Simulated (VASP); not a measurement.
OSZICAR of a VASP run on Mg₃Sb₂ (a-la2o3):

File OSZICAR:
```
       N       E                     dE             d eps       ncg     rms          rms(c)
DAV:   1     0.481622534989E+02    0.48162E+02   -0.51560E+03   288   0.100E+03
DAV:   2    -0.112318900318E+02   -0.59394E+02   -0.55827E+02   344   0.141E+02
DAV:   3    -0.150684737511E+02   -0.38366E+01   -0.37806E+01   360   0.374E+01
DAV:   4    -0.151268229725E+02   -0.58349E-01   -0.58304E-01   348   0.537E+00
DAV:   5    -0.151278208215E+02   -0.99785E-03   -0.99773E-03   356   0.806E-01    0.449E+00
DAV:   6    -0.146502773255E+02    0.47754E+00   -0.65226E-01   328   0.379E+00    0.281E+00
DAV:   7    -0.145490047931E+02    0.10127E+00   -0.48322E-01   356   0.337E+00    0.105E+00
DAV:   8    -0.145480671143E+02    0.93768E-03   -0.28174E-02   296   0.990E-01    0.676E-02
DAV:   9    -0.145479859715E+02    0.81143E-04   -0.11190E-03   360   0.229E-01    0.343E-02
DAV:  10    -0.145480239446E+02   -0.37973E-04   -0.89392E-05   328   0.633E-02    0.260E-02
DAV:  11    -0.145480450701E+02   -0.21125E-04   -0.25501E-05   332   0.339E-02    0.927E-03
DAV:  12    -0.145480459880E+02   -0.91791E-06   -0.27567E-06   336   0.106E-02
   1 F= -.16349491E+02 E0= -.16348839E+02  d E =-.163495E+02
       N       E                     dE             d eps       ncg     rms          rms(c)
DAV:   1    -0.145452401305E+02    0.28049E-02   -0.17413E-02   340   0.728E-01    0.757E-02
DAV:   2    -0.145449413489E+02    0.29878E-03   -0.83865E-04   324   0.187E-01    0.426E-02
DAV:   3    -0.145448276030E+02    0.11375E-03   -0.28452E-04   352   0.856E-02    0.102E-02
DAV:   4    -0.145448257384E+02    0.18646E-05   -0.19110E-05   312   0.276E-02    0.477E-03
DAV:   5    -0.145448258770E+02   -0.13866E-06   -0.22975E-06   264   0.916E-03
   2 F= -.16350435E+02 E0= -.16349879E+02  d E =-.943785E-03
       N       E                     dE             d eps       ncg     rms          rms(c)
DAV:   1    -0.145427568843E+02    0.20689E-02   -0.56491E-03   340   0.414E-01    0.428E-02
DAV:   2    -0.145426610261E+02    0.95858E-04   -0.26854E-04   328   0.106E-01    0.242E-02
DAV:   3    -0.145426242577E+02    0.36768E-04   -0.94527E-05   352   0.493E-02    0.565E-03
DAV:   4    -0.145426240218E+02    0.23581E-06   -0.62390E-06   296   0.158E-02
   3 F= -.16350611E+02 E0= -.16350119E+02  d E =-.111994E-02
       N       E                     dE             d eps       ncg     rms          rms(c)
DAV:   1    -0.145421725207E+02    0.45174E-03   -0.19776E-04   340   0.779E-02    0.799E-03
DAV:   2    -0.145421692879E+02    0.32328E-05   -0.95126E-06   320   0.199E-02    0.447E-03
DAV:   3    -0.145421682124E+02    0.10755E-05   -0.33983E-06   340   0.934E-03    0.108E-03
DAV:   4    -0.145421683072E+02   -0.94750E-07   -0.21037E-07   164   0.304E-03
   4 F= -.16350615E+02 E0= -.16350136E+02  d E =-.112394E-02
       N       E                     dE             d eps       ncg     rms          rms(c)
DAV:   1    -0.145451052144E+02   -0.29370E-02   -0.19494E-03   332   0.257E-01    0.325E-02
DAV:   2    -0.145450479785E+02    0.57236E-04   -0.11782E-04   324   0.674E-02    0.197E-02
DAV:   3    -0.145450294570E+02    0.18522E-04   -0.55745E-05   336   0.355E-02    0.479E-03
DAV:   4    -0.145450281361E+02    0.13209E-05   -0.18143E-06   228   0.984E-03    0.388E-03
DAV:   5    -0.145450271449E+02    0.99112E-06   -0.60007E-07   168   0.530E-03
   5 F= -.16350762E+02 E0= -.16350315E+02  d E =-.147436E-03
       N       E                     dE             d eps       ncg     rms          rms(c)
DAV:   1    -0.145480895581E+02   -0.30614E-02   -0.23420E-03   320   0.282E-01    0.353E-02
DAV:   2    -0.145480213442E+02    0.68214E-04   -0.14039E-04   332   0.736E-02    0.213E-02
DAV:   3    -0.145479994118E+02    0.21932E-04   -0.66561E-05   336   0.388E-02    0.530E-03
DAV:   4    -0.145479979127E+02    0.14991E-05   -0.21967E-06   248   0.107E-02    0.442E-03
DAV:   5    -0.145479968185E+02    0.10942E-05   -0.70336E-07   168   0.562E-03    0.111E-03
DAV:   6    -0.145479968204E+02   -0.19645E-08   -0.12604E-07   164   0.279E-03
   6 F= -.16350770E+02 E0= -.16350358E+02  d E =-.155661E-03
       N       E                     dE             d eps       ncg     rms          rms(c)
DAV:   1    -0.145467989825E+02    0.11978E-02   -0.40175E-04   332   0.117E-01    0.147E-02
DAV:   2    -0.145467876177E+02    0.11365E-04   -0.24132E-05   324   0.306E-02    0.892E-03
DAV:   3    -0.145467850867E+02    0.25310E-05   -0.11402E-05   336   0.161E-02    0.217E-03
DAV:   4    -0.145467852473E+02   -0.16063E-06   -0.36226E-07   160   0.446E-03
   7 F= -.16350787E+02 E0= -.16350360E+02  d E =-.171838E-03
       N       E                     dE             d eps       ncg     rms          rms(c)
DAV:   1    -0.145459709525E+02    0.81413E-03   -0.82401E-04   312   0.207E-01    0.107E-02
DAV:   2    -0.145459677657E+02    0.31867E-05   -0.25303E-05   336   0.351E-02    0.690E-03
DAV:   3    -0.145459667558E+02    0.10100E-05   -0.56380E-06   332   0.123E-02    0.187E-03
DAV:   4    -0.145459669591E+02   -0.20333E-06   -0.17020E-07   168   0.311E-03
   8 F= -.16350917E+02 E0= -.16350526E+02  d E =-.130620E-03
```

Task: Which electronic solver shows in the log?

Result: It is blocked Davidson (ALGO = Normal, or the opening steps of other solvers). The INCAR had ALGO = Normal.

Task: Can the final energy be trusted as converged?

Result: Self-consistency was reached. It stopped with EDIFF = 1E-6, NELM = 100, NSW = 60 and EDIFFG = -0.02 after 8 ionic steps (PBE GGA with D3 dispersion (Becke-Johnson damping), plane waves, VASP's PBE PAW potentials (set 64)).

The compound is Mg3Sb2 in the a-la2o3 structure. This run relaxes it. Symmetry was kept, so distortions that lower it aren't found. The start is the result of an earlier pass.
